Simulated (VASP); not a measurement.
**How PAW data sets and smearing change a VASP run on TiPt3**

A convergence test on TiPt3: the PAW data sets and smearing. The series runs use LDA. The PAW data sets tried: minimal 64: Ti Pt; recommended 64: Ti_sv Pt; recommended 54: Ti_sv Pt; materialsproject 64: Ti_pv Pt; semicore 64: Ti_sv Pt_pv; gw 64: Ti_sv_GW Pt_sv_GW. The smearing tried: ISMEAR = 0, SIGMA = 0.01; ISMEAR = 0, SIGMA = 0.05; ISMEAR = 0, SIGMA = 0.1; ISMEAR = 0, SIGMA = 0.2; ISMEAR = 0, SIGMA = 0.5; ISMEAR = 2, SIGMA = 0.01; ISMEAR = 2, SIGMA = 0.05; ISMEAR = 2, SIGMA = 0.1; ISMEAR = 2, SIGMA = 0.2; ISMEAR = 2, SIGMA = 0.5; ISMEAR = -5. The start is a cell from a database of measured crystal structures.

Calculated with VASP 6.6.1; LDA; plane waves and PAW (Ti, Pt), in the first sound run; inputs show where later runs differ.

The database entry behind the starting cell is an old determination (1943), so it need not match the best structure at ambient conditions.

### 1. Set-up

It takes space group Pm-3m (No. 221, cubic). The conventional cell has a = 3.897 Å, b = 3.897 Å, c = 3.897 Å, α = 90.00°, β = 90.00°, γ = 90.00°. Nearest to Ti lie 12 Pt at 2.76 Å. Pt has 4 Ti at 2.76 Å and 8 Pt at 2.76 Å nearest. Farther neighbours are not listed.

Structure file:

```xyz
4
Lattice="3.8970 0.0000 0.0000 0.0000 3.8970 0.0000 0.0000 0.0000 3.8970" Properties=species:S:1:pos:R:3 pbc="T T T"
Ti    0.0000    0.0000    0.0000
Pt    0.0000    1.9485    1.9485
Pt    1.9485    0.0000    1.9485
Pt    1.9485    1.9485    0.0000
```

### 2. PAW data sets: minimal 64: Ti Pt

Data sets differ in which electrons are valence and how hard the partial waves are. LDA, the lowest rung, knows the local density alone.

Contents of INCAR:

```
SYSTEM = TiPt3
PREC = Accurate
ENCUT = 400
EDIFF = 1E-06
NELM = 100
ISMEAR = -1
SIGMA = 0.05
LREAL = .FALSE.
ALGO = Normal
GGA = CA
NBANDS = 23
LASPH = .TRUE.
LORBIT = 11
LWAVE = .FALSE.
LCHARG = .FALSE.
KPAR = 4
ISIF = 2
```

Contents of POSCAR:

```
TiPt3
1.0
    3.8970000000      0.0000000000      0.0000000000
    0.0000000000      3.8970000000      0.0000000000
    0.0000000000      0.0000000000      3.8970000000
Ti Pt
1 3
Direct
    0.0000000000      0.0000000000      0.0000000000
    0.0000000000      0.5000000000      0.5000000000
    0.5000000000      0.0000000000      0.5000000000
    0.5000000000      0.5000000000      0.0000000000
```

Contents of KPOINTS:

```
Automatic mesh
0
Gamma
6 6 6
0 0 0
```

The projector-augmented-wave data sets are Ti and Pt (PBE family, release 64).

The run is started by

```bash
$ mpirun -np 4 vasp_std
```

The program printed:

```text
[banner, memory and clock lines left out]
running    4 mpi-ranks, on    1 nodes
 distrk:  each k-point on    1 cores,    4 groups
 distr:  one band on    1 cores,    1 groups

 POSCAR found type information on POSCAR TiPt
 POSCAR found :  2 types and       4 ions
|                                                                             |
|               ----> ADVICE to this user running VASP <----                  |
|                                                                             |
|     You enforced a specific xc type in the INCAR file but a different       |
|     [... a line on the potential file left out ...]
|     I HOPE YOU KNOW WHAT YOU ARE DOING!                                     |
|                                                                             |

 LDA part: xc-table for (Slater(with rela. corr.)+CA(PZ))
 , standard interpolation
 POSCAR, INCAR and KPOINTS ok, starting setup
 FFT: planning ... GRIDC
 FFT: planning ... GRID_SOFT
 FFT: planning ... GRID
 WAVECAR not read
 entering main loop
       N       E                     dE             d eps       ncg     rms          rms(c)
DAV:   1     0.178614573438E+03    0.17861E+03   -0.13758E+04   960   0.117E+03
DAV:   2    -0.262071886136E+02   -0.20482E+03   -0.18593E+03  1032   0.265E+02
DAV:   3    -0.379598792779E+02   -0.11753E+02   -0.10687E+02  1153   0.632E+01
DAV:   4    -0.382460535215E+02   -0.28617E+00   -0.28536E+00  1042   0.997E+00
DAV:   5    -0.382516559987E+02   -0.56025E-02   -0.56019E-02  1082   0.142E+00    0.262E+01
DAV:   6    -0.355864552406E+02    0.26652E+01   -0.88906E+00  1130   0.233E+01    0.108E+01
DAV:   7    -0.361444622947E+02   -0.55801E+00   -0.14175E+01  1285   0.328E+01    0.106E+01
DAV:   8    -0.348515242799E+02    0.12929E+01   -0.98174E-01  1176   0.902E+00    0.469E+00
DAV:   9    -0.349134020935E+02   -0.61878E-01   -0.23489E+00  1232   0.112E+01    0.541E+00
DAV:  10    -0.346279585673E+02    0.28544E+00   -0.98075E-01  1294   0.838E+00    0.263E-01
DAV:  11    -0.346336077508E+02   -0.56492E-02   -0.22079E-02  1239   0.115E+00    0.649E-01
DAV:  12    -0.346278253121E+02    0.57824E-02   -0.63795E-03  1224   0.763E-01    0.233E-01
DAV:  13    -0.346270860482E+02    0.73926E-03   -0.81138E-04  1285   0.250E-01    0.781E-02
DAV:  14    -0.346269904492E+02    0.95599E-04   -0.13508E-04  1261   0.104E-01    0.195E-02
DAV:  15    -0.346269863981E+02    0.40511E-05   -0.15405E-05  1214   0.343E-02    0.488E-03
DAV:  16    -0.346269862356E+02    0.16253E-06   -0.12264E-06   726   0.101E-02
   1 F= -.34626986E+02 E0= -.34618773E+02  d E =-.164264E-01
```

It took 5 s on 4 MPI ranks of Intel Xeon 6975P-C (Granite Rapids), shared host; peak memory 0.55 GiB; 14 s of CPU time.

Lines that name or quote the potential files are left out of all logs, and their timing lines are given in words.

OUTCAR, selected parts (step 2):

```text
ion  position               nearest neighbor table
   1  0.000  0.000  0.000-   2 2.76   3 2.76   4 2.76   2 2.76   3 2.76   2 2.76   4 2.76   2 2.76
                             3 2.76   4 2.76   3 2.76   4 2.76
   2  0.000  0.500  0.500-   1 2.76   3 2.76   4 2.76   1 2.76   4 2.76   1 2.76   3 2.76   1 2.76
                             3 2.76   4 2.76   4 2.76   3 2.76
   3  0.500  0.000  0.500-   1 2.76   2 2.76   4 2.76   1 2.76   4 2.76   2 2.76   4 2.76   4 2.76
                             1 2.76   2 2.76   1 2.76   2 2.76
   4  0.500  0.500  0.000-   1 2.76   2 2.76   3 2.76   2 2.76   3 2.76   1 2.76   3 2.76   3 2.76
                             1 2.76   2 2.76   2 2.76   1 2.76

  LATTYP: Found a simple cubic cell.
 ALAT       =     3.8970000000

 Subroutine GETGRP returns: Found 48 space group operations
 (whereof 48 operations were pure point group operations)

The static configuration has the point symmetry O_h .

 Found     20 irreducible k-points:

   k-points           NKPTS =     20   k-points in BZ     NKDIM =     20   number of bands    NBANDS=     23

   dimension x,y,z NGX =    28 NGY =   28 NGZ =   28
   dimension x,y,z NGXF=    56 NGYF=   56 NGZF=   56

   ENCUT  =  400.0 eV  29.40 Ry    5.42 a.u.   6.36  6.36  6.36*2*pi/ulx,y,z

   NELECT =      34.0000    total number of electrons

 k-points in reciprocal lattice and weights: Automatic mesh
   0.00000000  0.00000000  0.00000000       0.005
   0.16666667  0.00000000  0.00000000       0.028
   0.33333333  0.00000000  0.00000000       0.028
   0.50000000  0.00000000  0.00000000       0.014
   0.16666667  0.16666667  0.00000000       0.056
   0.33333333  0.16666667  0.00000000       0.111
   0.50000000  0.16666667  0.00000000       0.056
   0.33333333  0.33333333  0.00000000       0.056
   0.50000000  0.33333333  0.00000000       0.056
[...]
0.50000000  0.50000000  0.33333333       0.028
   0.50000000  0.50000000  0.50000000       0.005

 average (electrostatic) potential at core
       1 -20.4794       2 -64.4243       3 -64.4243       4 -64.4243

 E-fermi :  10.0319

 k-point     1 :       0.0000    0.0000    0.0000
  band No.  band energies     occupation
    ...
     12       8.3286      2.00000
     13       9.5058      1.99995
     14      10.0581      0.74355
     15      10.0581      0.74355
     16      10.0581      0.74355
     17      11.3582      0.00000
     18      11.3582      0.00000
     19      11.5789      0.00000
     20      11.5789      0.00000
     21      11.5789      0.00000
    ...

 k-point     2 :       0.1667    0.0000    0.0000
  band No.  band energies     occupation
    ...
     13       8.7871      2.00000
     14       8.7871      2.00000
     15       9.1666      2.00000
     16       9.9409      1.72089
     17      10.0590      0.73533
     18      11.0224      0.00000
     19      11.0224      0.00000
     20      11.1930      0.00000
     21      11.2741      0.00000
     22      11.9983      0.00000
    ...

 k-point     3 :       0.3333    0.0000    0.0000
  band No.  band energies     occupation
    ...
     13       7.4061      2.00000
     14       7.6897      2.00000
     15       8.0965      2.00000
     16       8.6128      2.00000
     17      10.0608      0.71813
     18      10.2031      0.06302
     19      10.2031      0.06302
     20      10.7080      0.00000
     21      10.8797      0.00000
     22      11.9837      0.00000
    ...

  Total       -1.4814234     -1.4814234     -1.4814234      0.0000000      0.0000000     -0.0000000
  in kB      -40.1050045    -40.1050045    -40.1050045      0.0000000      0.0000000     -0.0000000
  external PRESSURE =     -40.1050045 kB  Pullay stress =       0.0000000 kB

  energy-cutoff  :      400.00
  volume of cell :       59.18
      direct lattice vectors                 reciprocal lattice vectors
     3.897000000  0.000000000  0.000000000     0.256607647  0.000000000  0.000000000
     0.000000000  3.897000000  0.000000000     0.000000000  0.256607647  0.000000000
     0.000000000  0.000000000  3.897000000     0.000000000  0.000000000  0.256607647

 POSITION                                       TOTAL-FORCE (eV/Angst)
 -----------------------------------------------------------------------------------
      0.00000      0.00000      0.00000         0.000000      0.000000      0.000000
      0.00000      1.94850      1.94850         0.000000      0.000000      0.000000
      1.94850      0.00000      1.94850         0.000000      0.000000      0.000000
      1.94850      1.94850      0.00000         0.000000      0.000000      0.000000
 -----------------------------------------------------------------------------------
    total drift:                                0.000000      0.000000      0.000000

  FREE ENERGIE OF THE ION-ELECTRON SYSTEM (eV)
  ---------------------------------------------------
  free  energy   TOTEN  =       -34.6269862356 eV

  energy  without entropy=      -34.6105598732  energy(sigma->0) =      -34.61877305

 total charge
# of ion       s       p       d       tot
------------------------------------------
    1        0.498   0.698   2.408   3.605
    2        0.696   0.672   8.069   9.438
    3        0.696   0.672   8.069   9.438
    4        0.696   0.672   8.069   9.438
--------------------------------------------------
tot          2.587   2.715  26.615  31.918

[... 3 further parts left out ...]
```

The k-mesh is coarse for a metal. The PAW data sets were made with PBE, though LDA sets exist; this is a small mismatch. The data set Ti keeps the semicore shell frozen, which is cheaper and a little less accurate.

Numbers from this step:

| Item | Value |
| --- | --- |
| SCF cycles | 16 |
| electrons | 34 |
| bands | 23 |
| irreducible k-points | 20 |
| symmetry operations | 48 |
| free energy (TOTEN) | -34.63 eV |
| energy at zero smearing | -34.62 eV |
| Fermi energy | 10.03 eV |
| pressure | -4.011 GPa |
| metallic | yes |

The series starts at -8.6547 eV an atom and -4.01 GPa, after 16 cycles in 5 s.

### 3. PAW data sets: recommended 64: Ti sv Pt

This step: LDA; plane waves and PAW (Ti_sv, Pt) (VASP 6.6.1).

Edit INCAR of step 2 so:

```diff
@@ -10,3 +10,3 @@
 GGA = CA
-NBANDS = 23
+NBANDS = 27
 LASPH = .TRUE.
```

POSCAR is that of step 2.

KPOINTS is that of step 2.

The projector-augmented-wave data sets are Ti_sv and Pt (PBE family, release 64).

The run is started by

```bash
$ mpirun -np 4 vasp_std
```

The program printed:

```text
[banner, memory and clock lines left out]
running    4 mpi-ranks, on    1 nodes
[...]
[... a notice as in an earlier step ...]

 LDA part: xc-table for (Slater(with rela. corr.)+CA(PZ))
 , standard interpolation
 POSCAR, INCAR and KPOINTS ok, starting setup
[...]
entering main loop
       N       E                     dE             d eps       ncg     rms          rms(c)
DAV:   1     0.326478547425E+03    0.32648E+03   -0.17793E+04  1080   0.138E+03
DAV:   2    -0.101754063683E+02   -0.33665E+03   -0.32362E+03  1136   0.380E+02
DAV:   3    -0.374290714497E+02   -0.27254E+02   -0.25825E+02  1451   0.980E+01
DAV:   4    -0.383774730195E+02   -0.94840E+00   -0.94449E+00  1380   0.184E+01
[...]
DAV:  15    -0.347264152895E+02    0.44244E-05   -0.90253E-06  1312   0.285E-02    0.140E-02
DAV:  16    -0.347264133574E+02    0.19320E-05   -0.61654E-06  1121   0.168E-02    0.206E-03
DAV:  17    -0.347264134360E+02   -0.78567E-07   -0.11030E-06   699   0.643E-03
   1 F= -.34726413E+02 E0= -.34718852E+02  d E =-.151235E-01
```

The job ended after 5.4 s (4 MPI ranks; peak memory 0.56 GiB; 16 s of CPU time).

From OUTCAR (step 3):

```text
  Total       -1.3775959     -1.3775959     -1.3775959      0.0000000      0.0000000     -0.0000000
  in kB      -37.2941922    -37.2941922    -37.2941922      0.0000000      0.0000000     -0.0000000
  external PRESSURE =     -37.2941922 kB  Pullay stress =       0.0000000 kB

  FREE ENERGIE OF THE ION-ELECTRON SYSTEM (eV)
  ---------------------------------------------------
  free  energy   TOTEN  =       -34.7264134360 eV

  energy  without entropy=      -34.7112899591  energy(sigma->0) =      -34.71885170

[... 2 parts as in an earlier step ...]

[... 2 further parts left out ...]
[key lines of the parts left out:]
E-fermi :  11.6015
```

With 42 valence electrons the pressure is -3.73 GPa, +0.28 GPa from the first of the series, after 17 cycles in 5.4 s.

### 4. PAW data sets: recommended 54: Ti sv Pt

INCAR is that of step 3.

POSCAR is that of step 3.

KPOINTS is that of step 3.

PAW data sets: Ti_sv and Pt (PBE family, release 54).

The run is started by

```bash
$ mpirun -np 4 vasp_std
```

The program printed:

```text
[... set-up lines as in an earlier step ...]
 entering main loop
       N       E                     dE             d eps       ncg     rms          rms(c)
[... 17 cycles as in an earlier step ...]
   1 F= -.34726413E+02 E0= -.34718852E+02  d E =-.151235E-01
```

Wall time 5.2 s (4 MPI ranks); peak memory 0.57 GiB; 16 s of CPU time.

Parts of OUTCAR (step 4):

```text
[... 6 parts as in an earlier step ...]

[... 1 further part left out ...]
[key lines of the parts left out:]
E-fermi :  11.6015
```

With 42 valence electrons the pressure is -3.73 GPa, +0.28 GPa from the first of the series, after 17 cycles in 5.2 s.

### 5. PAW data sets: materialsproject 64: Ti pv Pt

This step: LDA; plane waves and PAW (Ti_pv, Pt) (VASP 6.6.1).

Edit INCAR of step 4 so:

```diff
@@ -10,3 +10,3 @@
 GGA = CA
-NBANDS = 27
+NBANDS = 26
 LASPH = .TRUE.
```

POSCAR is that of step 4.

KPOINTS is that of step 4.

Potentials, in the order of the species: Ti_pv and Pt (PBE family, release 64).

The run is started by

```bash
$ mpirun -np 4 vasp_std
```

The program printed:

```text
[... set-up lines as in an earlier step ...]
 entering main loop
       N       E                     dE             d eps       ncg     rms          rms(c)
DAV:   1     0.292612851842E+03    0.29261E+03   -0.16952E+04  1048   0.129E+03
DAV:   2    -0.163956380227E+02   -0.30901E+03   -0.29809E+03  1090   0.359E+02
DAV:   3    -0.377548358874E+02   -0.21359E+02   -0.20165E+02  1346   0.835E+01
DAV:   4    -0.383956351408E+02   -0.64080E+00   -0.62962E+00  1208   0.151E+01
[...]
DAV:  13    -0.346906029310E+02    0.10783E-03   -0.22197E-04  1508   0.104E-01    0.474E-02
DAV:  14    -0.346905727986E+02    0.30132E-04   -0.88741E-05  1378   0.684E-02    0.106E-02
DAV:  15    -0.346905722994E+02    0.49919E-06   -0.36797E-06  1114   0.155E-02
   1 F= -.34690572E+02 E0= -.34682896E+02  d E =-.153520E-01
```

Elapsed: 5.2 s, on 4 MPI ranks; peak memory 0.57 GiB.

Parts of OUTCAR (step 5):

```text
  Total       -1.3312532     -1.3312532     -1.3312532     -0.0000000     -0.0000000     -0.0000000
  in kB      -36.0396063    -36.0396063    -36.0396063     -0.0000000     -0.0000000     -0.0000000
  external PRESSURE =     -36.0396063 kB  Pullay stress =       0.0000000 kB

  FREE ENERGIE OF THE ION-ELECTRON SYSTEM (eV)
  ---------------------------------------------------
  free  energy   TOTEN  =       -34.6905722994 eV

  energy  without entropy=      -34.6752203449  energy(sigma->0) =      -34.68289632

[... 2 parts as in an earlier step ...]

[... 2 further parts left out ...]
[key lines of the parts left out:]
E-fermi :  10.8806
```

With 40 valence electrons the pressure is -3.60 GPa, +0.41 GPa from the first of the series, after 15 cycles in 5.2 s.

### 6. PAW data sets: semicore 64: Ti sv Pt pv

This step: LDA; plane waves and PAW (Ti_sv, Pt_pv) (VASP 6.6.1).

Edit INCAR of step 5 so:

```diff
@@ -10,3 +10,3 @@
 GGA = CA
-NBANDS = 26
+NBANDS = 37
 LASPH = .TRUE.
```

POSCAR is that of step 5.

KPOINTS is that of step 5.

The projector-augmented-wave data sets are Ti_sv and Pt_pv (PBE family, release 64).

The run is started by

```bash
$ mpirun -np 4 vasp_std
```

The program printed:

```text
[... set-up lines as in an earlier step ...]
 entering main loop
       N       E                     dE             d eps       ncg     rms          rms(c)
DAV:   1     0.750634494735E+03    0.75063E+03   -0.32049E+04  1624   0.159E+03
DAV:   2     0.219575548800E+02   -0.72868E+03   -0.70011E+03  1586   0.548E+02
DAV:   3    -0.357382936587E+02   -0.57696E+02   -0.52292E+02  2027   0.141E+02
DAV:   4    -0.382637147533E+02   -0.25254E+01   -0.24726E+01  1926   0.260E+01
[...]
DAV:  15    -0.346841958668E+02   -0.51453E-05   -0.90740E-05  2095   0.437E-02    0.267E-02
DAV:  16    -0.346841907609E+02    0.51059E-05   -0.17271E-05  1682   0.285E-02    0.390E-03
DAV:  17    -0.346841911033E+02   -0.34236E-06   -0.20234E-06  1288   0.784E-03
   1 F= -.34684191E+02 E0= -.34676561E+02  d E =-.152605E-01
```

The job ended after 6.8 s (4 MPI ranks; peak memory 0.58 GiB; 20 s of CPU time).

OUTCAR, selected parts (step 6):

```text
  Total       -1.9977954     -1.9977954     -1.9977954     -0.0000000     -0.0000000      0.0000000
  in kB      -54.0841962    -54.0841962    -54.0841962     -0.0000000     -0.0000000      0.0000000
  external PRESSURE =     -54.0841962 kB  Pullay stress =       0.0000000 kB

  FREE ENERGIE OF THE ION-ELECTRON SYSTEM (eV)
  ---------------------------------------------------
  free  energy   TOTEN  =       -34.6841911033 eV

  energy  without entropy=      -34.6689306021  energy(sigma->0) =      -34.67656085

[... 2 parts as in an earlier step ...]

[... 2 further parts left out ...]
[key lines of the parts left out:]
E-fermi :  12.1868
```

With 60 valence electrons the pressure is -5.41 GPa, -1.40 GPa from the first of the series, after 17 cycles in 6.8 s.

### 7. PAW data sets: GW 64: Ti sv GW Pt sv GW

This step: LDA; plane waves and PAW (Ti_sv_GW, Pt_sv_GW) (VASP 6.6.1).

Edit INCAR of step 6 so:

```diff
@@ -2,3 +2,3 @@
 PREC = Accurate
-ENCUT = 400
+ENCUT = 500
 EDIFF = 1E-06
@@ -10,3 +10,3 @@
 GGA = CA
-NBANDS = 37
+NBANDS = 40
 LASPH = .TRUE.
```

POSCAR is that of step 6.

KPOINTS is that of step 6.

PAW data sets: Ti_sv_GW and Pt_sv_GW (PBE family, release 64).

The run is started by

```bash
$ mpirun -np 4 vasp_std
```

The program printed:

```text
[... set-up lines as in an earlier step ...]
 entering main loop
       N       E                     dE             d eps       ncg     rms          rms(c)
DAV:   1     0.957089744984E+03    0.95709E+03   -0.43612E+04  2208   0.189E+03
DAV:   2     0.244289538846E+02   -0.93266E+03   -0.90348E+03  2520   0.830E+02
DAV:   3    -0.413394094099E+02   -0.65768E+02   -0.61231E+02  2616   0.211E+02
DAV:   4    -0.437397610861E+02   -0.24004E+01   -0.23405E+01  2344   0.315E+01
[...]
DAV:  12    -0.370179316900E+02    0.11959E-03   -0.54369E-04  2408   0.278E-01    0.458E-02
DAV:  13    -0.370179309280E+02    0.76201E-06   -0.15623E-05  2032   0.361E-02    0.371E-02
DAV:  14    -0.370179305890E+02    0.33903E-06   -0.55310E-07  1048   0.104E-02
   1 F= -.37017931E+02 E0= -.37010486E+02  d E =-.148885E-01
```

Elapsed: 8.6 s, on 4 MPI ranks; peak memory 0.69 GiB; 26 s of CPU time.

OUTCAR, selected parts (step 7):

```text
  Total       -2.4016909     -2.4016909     -2.4016909     -0.0000000      0.0000000     -0.0000000
  in kB      -65.0184286    -65.0184286    -65.0184286     -0.0000000      0.0000000     -0.0000000
  external PRESSURE =     -65.0184286 kB  Pullay stress =       0.0000000 kB

  FREE ENERGIE OF THE ION-ELECTRON SYSTEM (eV)
  ---------------------------------------------------
  free  energy   TOTEN  =       -37.0179305890 eV

  energy  without entropy=      -37.0030421215  energy(sigma->0) =      -37.01048636

[... 1 part as in an earlier step ...]

[... 3 further parts left out ...]
[key lines of the parts left out:]
E-fermi :  11.1680
```

With 66 valence electrons the pressure is -6.50 GPa, -2.49 GPa from the first of the series, after 14 cycles in 8.6 s.

### 8. The PAW data sets series as a table

This step: convergence of LDA results with the datasets; plane waves and PAW (VASP 6.6.1).

No new run; the numbers come from the runs before.

Results of the series, by row:

```tsv
setting	status	pressure (GPa)	SCF cycles	wall time (s)
minimal 64: Ti Pt, 400 eV	converged	-4.011	16	5
recommended 64: Ti_sv Pt, 400 eV	converged	-3.729	17	5.4
recommended 54: Ti_sv Pt, 400 eV	converged	-3.729	17	5.2
materialsproject 64: Ti_pv Pt, 400 eV	converged	-3.604	15	5.2
semicore 64: Ti_sv Pt_pv, 400 eV	converged	-5.408	17	6.8
gw 64: Ti_sv_GW Pt_sv_GW, 500 eV	converged	-6.502	14	8.6
```

(Part 1 of 3 ends here.)

[Lines on the potential files, build, host, timing and source positions are cut from VASP's logs without a mark.]

[Logs are printed without paths, hosts, clocks, repeated set-up lines and the standing remarks that a program may print on its own settings, such as how far it seeks lower states.]

[Hosts, paths, dates, database ids (printed as entryN), source tags and the programs' standing remarks are cut or masked in the printed files.]

[A measured line is paired with the nearest computed mode of its activity, which favours agreement.]

[In band tables of VASP the shares of atoms and orbitals are scaled to a sum of 1 inside the atoms' spheres.]
